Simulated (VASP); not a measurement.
# Zr3BiAs2 (P6/mmm) in VASP: single point with PBE

Aim: the single point of Zr3BiAs2 with PBE.

Program: VASP 6.6.1. These are calculated values, not measurements. Logs are shortened: lines on timing, memory, paths and dates and some standing lists are left out, and cuts for length are marked.

## Step 1: The cell of the first run

The structure is hexagonal, space group P6/mmm (No. 191). Conventional cell: a = 6.719 Å, b = 6.719 Å, c = 3.734 Å, α = 90.00°, β = 90.00°, γ = 120.00°. Zr (site symmetry mmm) is surrounded by 4 As at 2.69 Å. Around Bi (site symmetry 6/mmm) lie 2 Bi at 3.73 Å and 12 Zr at 3.84 Å and 6 As at 3.88 Å. Around As (site symmetry -6m2) lie 6 Zr at 2.69 Å.

The cell was built by a generator and needn't be a form met in nature.

## Step 2: Single point, PBE (species swapped into the LaAl3Pd2 type (P6/mmm, No. 191))

Contents of INCAR:

```
SYSTEM = Zr3BiAs2
  PREC = Accurate
  ENCUT = 520
  EDIFF = 1E-7
  ISMEAR = 0
  SIGMA = 0.1
  LREAL = .FALSE.
  LASPH = .TRUE.
  NELM = 100
  ALGO = Fast
  ISIF = 2
  LWAVE = .FALSE.
  LCHARG = .TRUE.
  GGA = PE
  LELF = .TRUE.
  LVHAR = .TRUE.
  NBANDS = 40
```

Contents of KPOINTS:

```
regular mesh
0
G
  6 6 10
  0 0 0
```

Contents of POSCAR:

```
Zr3BiAs2
1.0
    6.7186536800      0.0000000000      0.0000000000
   -3.3593268400      5.8185247661      0.0000000000
    0.0000000000      0.0000000000      3.7340880336
Zr Bi As
3 1 2
Direct
    0.5000000000      0.0000000000      0.5000000000
    0.5000000000      0.5000000000      0.5000000000
    0.0000000000      0.5000000000      0.5000000000
    0.0000000000      0.0000000000      0.0000000000
    0.6666666667      0.3333333333      0.0000000000
    0.3333333333      0.6666666667      0.0000000000
```

Potentials or basis: VASP PAW PBE potentials, release 64 (Zr_sv, Bi_d, As).

Command:

```bash
$ cat potpaw_PBE.64/Zr_sv/POTCAR potpaw_PBE.64/Bi_d/POTCAR potpaw_PBE.64/As/POTCAR > POTCAR
$ mpirun -np 1 vasp_std > vasp.out
```

OUTCAR:

```text
SYSTEM = Zr3BiAs2
   PREC = Accurate
   ENCUT = 520
   EDIFF = 1E-7
   ISMEAR = 0
   LREAL = .FALSE.
   LASPH = .TRUE.
   NELM = 100
   ISIF = 2
   GGA = PE

 ion  position               nearest neighbor table
   1  0.500  0.000  0.500-   5 2.69   6 2.69   5 2.69   6 2.69   2 3.36   3 3.36   2 3.36   3 3.36
                             4 3.84   4 3.84   4 3.84   4 3.84
   2  0.500  0.500  0.500-   5 2.69   6 2.69   5 2.69   6 2.69   1 3.36   1 3.36   3 3.36   3 3.36
                             4 3.84   4 3.84   4 3.84   4 3.84
   3  0.000  0.500  0.500-   5 2.69   6 2.69   5 2.69   6 2.69   1 3.36   1 3.36   2 3.36   2 3.36
                             4 3.84   4 3.84   4 3.84   4 3.84
   4  0.000  0.000  0.000-   2 3.84   3 3.84   2 3.84   3 3.84   3 3.84   3 3.84   2 3.84   2 3.84
                             1 3.84   1 3.84   1 3.84   1 3.84
   5  0.667  0.333  0.000-   1 2.69   1 2.69   3 2.69   3 2.69   2 2.69   2 2.69
   6  0.333  0.667  0.000-   1 2.69   1 2.69   3 2.69   3 2.69   2 2.69   2 2.69

  LATTYP: Found a hexagonal cell.
 ALAT       =     6.7186536800
 C/A-ratio  =     0.5557792099

  Lattice vectors:

 A1 = (   6.7186536800,   0.0000000000,   0.0000000000)
 A2 = (  -3.3593268400,   5.8185247661,   0.0000000000)
 A3 = (   0.0000000000,   0.0000000000,   3.7340880336)

Analysis of symmetry for initial positions (statically):
=====================================================================
 Subroutine PRICEL returns:
 Original cell was already a primitive cell.

 Routine SETGRP: Setting up the symmetry group for a
 hexagonal supercell.

 Subroutine GETGRP returns: Found 24 space group operations
 (whereof 24 operations were pure point group operations)
 out of a pool of 24 trial point group operations.

The static configuration has the point symmetry D_6h.

Analysis of symmetry for dynamics (positions and initial velocities):
=====================================================================
 Subroutine PRICEL returns:
 Original cell was already a primitive cell.

 Routine SETGRP: Setting up the symmetry group for a
 hexagonal supercell.

 Subroutine GETGRP returns: Found 24 space group operations
 (whereof 24 operations were pure point group operations)
 out of a pool of 24 trial point group operations.

The dynamic configuration has the point symmetry D_6h.

 Subroutine INISYM returns: Found 24 space group operations
 (whereof 24 operations are pure point group operations),
 and found     1 'primitive' translations

----------------------------------------------------------------------------------------

                                     Primitive cell

  volume of cell :     145.9754

  direct lattice vectors                    reciprocal lattice vectors
     6.718653680  0.000000000  0.000000000     0.148839343  0.085932435  0.000000000
    -3.359326840  5.818524766  0.000000000     0.000000000  0.171864870  0.000000000
     0.000000000  0.000000000  3.734088034     0.000000000  0.000000000  0.267803006

  length of vectors
     6.718653680  6.718653680  3.734088034     0.171864870  0.171864870  0.267803006

  position of ions in fractional coordinates (direct lattice)
     0.500000000  0.000000000  0.500000000
     0.500000000  0.500000000  0.500000000
     0.000000000  0.500000000  0.500000000
     0.000000000  0.000000000  0.000000000
     0.666666667  0.333333333  0.000000000
     0.333333333  0.666666667  0.000000000

  ion indices of the primitive-cell ions
   primitive index   ion index
                 1           1
                 2           2
                 3           3
                 4           4
                 5           5
                 6           6

----------------------------------------------------------------------------------------

 KPOINTS: regular mesh

Automatic generation of k-mesh.
 Grid dimensions read from file:
 generate k-points for:    6    6   10

 Generating k-lattice:

  Cartesian coordinates                     Fractional coordinates (reciprocal lattice)
     0.024806557  0.014322072  0.000000000     0.166666667 -0.000000000  0.000000000
     0.000000000  0.028644145  0.000000000     0.000000000  0.166666667  0.000000000
     0.000000000  0.000000000  0.026780301     0.000000000  0.000000000  0.100000000

  Length of vectors
     0.028644145  0.028644145  0.026780301

  Shift w.r.t. Gamma in fractional coordinates (k-lattice)
     0.000000000  0.000000000  0.000000000

 Subroutine IBZKPT returns following result:
 ===========================================

 Found     42 irreducible k-points:

 Following reciprocal coordinates:
            Coordinates               Weight
  0.000000  0.000000  0.000000      1.000000
  0.166667  0.000000  0.000000      6.000000
  0.333333  0.000000  0.000000      6.000000
  0.500000  0.000000  0.000000      3.000000
  0.166667  0.166667  0.000000      6.000000
  0.333333  0.166667  0.000000     12.000000
[... 16 lines left out ...]
  0.166667  0.000000  0.300000     12.000000
  0.333333  0.000000  0.300000     12.000000
 [... further k-points ...]
   k-points           NKPTS =     42   k-points in BZ     NKDIM =     42   number of bands    NBANDS=     40
   number of dos      NEDOS =    301   number of ions     NIONS =      6
   total plane-waves  NPLWV =  70000
   dimension x,y,z NGX =    50 NGY =   50 NGZ =   28
   dimension x,y,z NGXF=   100 NGYF=  100 NGZF=   56
   ions per type =               3   1   2
   NGX,Y,Z   is equivalent  to a cutoff of  12.37, 12.37, 12.47 a.u.
   NGXF,Y,Z  is equivalent  to a cutoff of  24.74, 24.74, 24.93 a.u.
 SYSTEM =  Zr3BiAs2
   PREC   = accura    normal or accurate (medium, high low for compatibility)
   ISTART =      0    job   : 0-new  1-cont  2-samecut
   ICHARG =      2    charge: 1-file 2-atom 10-const
   ISPIN  =      1    spin polarized calculation?
   LNONCOLLINEAR =      F non collinear calculations
   LSORBIT =      F    spin-orbit coupling
   LASPH  =      T    aspherical Exc in radial PAW
   ENCUT  =  520.0 eV  38.22 Ry    6.18 a.u.  12.49 12.49  6.94*2*pi/ulx,y,z
   NELM   =    100;   NELMIN=  2; NELMDL= -5     # of ELM steps
   EDIFF  = 0.1E-06   stopping-criterion for ELM
   LREAL  =      F    real-space projection
   EDIFFG = 0.1E-05   stopping-criterion for IOM
   NSW    =      0    number of steps for IOM
   IBRION =     -1    ionic relax: 0-MD 1-quasi-New 2-CG
   NFREE  =      0    steps in history (QN), initial steepest desc. (CG)
   ISIF   =      2    stress and relaxation
   ISYM   =      2    0-nonsym 1-usesym 2-fastsym
   POTIM  = 0.5000    time-step for ionic-motion
   TEBEG  =    0.0;   TEEND  =   0.0 temperature during run
   PSTRESS=    0.0 pullay stress
   NELECT =      61.0000    total number of electrons
   NUPDOWN=      -1.0000    fix difference up-down
   EMIN   =  10.00;   EMAX   =-10.00  energy-range for DOS
   EFERMI =   0.00;   METHOD = LEGACY
   ISMEAR =     0;   SIGMA  =   0.10  broadening in eV -4-tet -1-fermi 0-gaus
   EFERMI_NEDOS =   21; number of points for ismear=-14 and -15
   IALGO  =     68    algorithm
   IMIX   =      4    mixing-type and parameters
     AMIX     =   0.40;   BMIX     =  1.00
     AMIX_MAG =   1.60;   BMIX_MAG =  1.00
  volume/ion in A,a.u.               =      24.33       164.18
  Fermi-wavevector in a.u.,A,eV,Ry     =   1.223935  2.312901 20.381744  1.498016
  Thomas-Fermi vector in A             =   2.359027
   LORBIT       =      0    0 simple, 1 ext, 2 COOP (PROOUT), +10 PAW based schemes
   GGA     = PE    functional components
   LHFCALC =     F    Hartree Fock is set to
   AEXX    =    0.0000 exact exchange contribution
   IVDW    =     0    specifies the selected vdW correction
   LEPSILON=     F    determine dielectric tensor
   LRPA    =     F    only Hartree local field effects (RPA)
 non-spin polarized calculation
 RMM-DIIS sequential band-by-band and
 Gauss-broadening in eV      SIGMA  =   0.10
  energy-cutoff  :      520.00
  volume of cell :      145.98
 maximum number of plane-waves:      3962
 NGX is ok and might be reduce to    50
   NGX = 25   NGY = 25   NGZ = 13

 number of electron      61.0000000 magnetization

 Free energy of the ion-electron system (eV)
  ---------------------------------------------------
  ext. energy  EPLUGINS =         0.00000000
  ---------------------------------------------------
  free energy    TOTEN  =       -41.93027245 eV

  energy without entropy =      -41.90631938  energy(sigma->0) =      -41.91829592

 E-fermi :   7.5537     XC(G=0): -10.4436

 val. band max:        7.4922197937   @ k =   0.3333   0.1667   0.4000
 cond. band min:       7.5589062740   @ k =   0.3333   0.1667   0.3000
 fundamental gap:      0.0666864803
 Fermi energy:         7.5536975454

 k-point     1 :       0.0000    0.0000    0.0000
  band No.  band energies     occupation
      1     -41.7506      2.00000
      2     -41.7086      2.00000
      3     -41.7086      2.00000
      4     -20.0532      2.00000
      5     -19.9118      2.00000
      6     -19.9118      2.00000
[... 32 lines left out ...]
     39       9.9572      0.00000
     40      10.0878      0.00000

 k-point     2 :       0.1667    0.0000    0.0000
  band No.  band energies     occupation
      1     -41.7482      2.00000
      2     -41.7111      2.00000
      3     -41.7086      2.00000
      4     -20.0277      2.00000
      5     -19.9079      2.00000
      6     -19.8973      2.00000
[... 32 lines left out ...]
     39       9.9993      0.00000
     40      10.2742      0.00000

 k-point     3 :       0.3333    0.0000    0.0000
  band No.  band energies     occupation
      1     -41.7418      2.00000
      2     -41.7175      2.00000
      3     -41.7086      2.00000
      4     -19.9742      2.00000
      5     -19.8817      2.00000
      6     -19.8583      2.00000
[... 853 lines left out ...]
  band No.  band energies     occupation
      1     -41.7428      2.00000
      2     -41.7060      2.00000
      3     -41.7036      2.00000
      4     -19.9973      2.00000
      5     -19.9160      2.00000
      6     -19.8966      2.00000
[... 32 lines left out ...]
     39      10.6588      0.00000
     40      10.6861      0.00000

 k-point    24 :       0.3333    0.0000    0.3000
  band No.  band energies     occupation
      1     -41.7365      2.00000
      2     -41.7124      2.00000
      3     -41.7036      2.00000
      4     -19.9489      2.00000
      5     -19.9019      2.00000
      6     -19.8691      2.00000
[... 32 lines left out ...]
     39      10.2300      0.00000
     40      10.3431      0.00000

 [... further k-points ...]
[... 5 lines left out ...]
  --------------------------------------------------------------------------------------
  -------------------------------------------------------------------------------------
  Total        0.1033781      0.1033781      0.2177374      0.0000000     -0.0000000      0.0000000
  in kB        1.1346440      1.1346440      2.3898131      0.0000000     -0.0000000      0.0000000
  external PRESSURE =       1.5530337 kB  Pullay stress =       0.0000000 kB

 VOLUME and BASIS-vectors are now :
 -----------------------------------------------------------------------------
  energy-cutoff  :      520.00
  volume of cell :      145.98
      direct lattice vectors                 reciprocal lattice vectors
     6.718653680  0.000000000  0.000000000     0.148839343  0.085932435  0.000000000
    -3.359326840  5.818524766  0.000000000     0.000000000  0.171864870  0.000000000
     0.000000000  0.000000000  3.734088034     0.000000000  0.000000000  0.267803006

 POSITION                                       TOTAL-FORCE (eV/Angst)
 -----------------------------------------------------------------------------------
      3.35933      0.00000      1.86704        -0.000000     -0.000000      0.000000
      1.67966      2.90926      1.86704         0.000000     -0.000000      0.000000
     -1.67966      2.90926      1.86704        -0.000000     -0.000000      0.000000
      0.00000      0.00000      0.00000         0.000000     -0.000000      0.000000
      3.35933      1.93951      0.00000         0.000000      0.000000      0.000000
     -0.00000      3.87902      0.00000        -0.000000     -0.000000      0.000000
 -----------------------------------------------------------------------------------
    total drift:                               -0.000000     -0.000000      0.000000

  FREE ENERGIE OF THE ION-ELECTRON SYSTEM (eV)
  ---------------------------------------------------
  free  energy   TOTEN  =       -41.9302724532 eV

  energy  without entropy=      -41.9063193812  energy(sigma->0) =      -41.91829592
```

Wall time 16 min (1 thread of Intel Xeon Platinum 8488C (Sapphire Rapids), shared host); peak memory 0.39 GiB.

Results:

```
Free energy            : -41.9303 eV
Pressure               : 0.2 GPa
Band gap on the k mesh : none (metal or under the smearing width)
```

Stress tensor (GPa, compression positive):
```
0.11 0.00 0.00
0.00 0.11 0.00
0.00 0.00 0.24
```

Caveat: spin-orbit coupling is left out, which moves the levels of the heavy elements.
